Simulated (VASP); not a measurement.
A VASP calculation is set up with these files.

File KPOINTS:
```
Automatic mesh
0
Gamma
12 12 12
0 0 0
```

### POSCAR
```
CoGa
1.0
  2.8789744464  -0.0143948722   0.0000000000
 -0.0143948722   2.8789744464   0.0000000000
  0.0000000000   0.0000000000   2.8789744464
Ga Co
1 1
Direct
  0.5000000000   0.5000000000   0.5000000000
  0.0000000000   0.0000000000   0.0000000000
```

**INCAR**
```
# general
SYSTEM   =  CoGa
PREC     =  Accurate
ENCUT    =  480   # plane-wave cut-off (eV)
LREAL    =  .FALSE.
LASPH    =  .TRUE.   # aspherical one-centre terms

# electronic loop
EDIFF    =  1E-7
NELM     =  100   # most electronic steps
ALGO     =  Normal   # blocked Davidson
LMAXMIX  =  4   # l cut-off of mixed one-centre charges

# smearing
ISMEAR   =  1
SIGMA    =  0.1

# functional
GGA      =  PE   # PBE

# ions
ISIF     =  2   # forces and stress, cell fixed

# output
LWAVE    =  .FALSE.
LCHARG   =  .FALSE.
```

POTCAR, in this order: Ga_d Co (PBE.64 set). Program: vasp_std.

**Question.** Translate this PBE calculation to the unnamed code.

**Answer.** One equivalent input (not run):
Unnamed-code input:
```yaml
crystal:
  lattice:
    - [2.8789744, -0.0143949, 0.0000000]
    - [-0.0143949, 2.8789744, 0.0000000]
    - [0.0000000, 0.0000000, 2.8789744]
  atoms:
    - { symbol: Ga, position: [0.5000000, 0.5000000, 0.5000000] }
    - { symbol: Co, position: [0.0000000, 0.0000000, 0.0000000] }
kpoints:
  mp_grid: { grid: [12, 12, 12] }
hamiltonian:
  xc: pbe
  pseudopotentials: { kind: paw }
scf:
  occupations: { method: methfessel_paxton, width: 0.1 }
  max_iter: 100
output: { forces: true, stress: true, eigenvalues: true }
```
The two are equivalent in intent, not identical: each code has its own PAW files, so the cut-off isn't converted (ENCUT is set for VASP's; basis.ecutwfc is left out, and the unnamed code then takes the one that its files recommend); the unnamed code stops its SCF on the density residual and VASP on the energy change (EDIFF).

The compound is CoGa in the CsCl type structure. This cell was strained or had an atom moved on purpose.
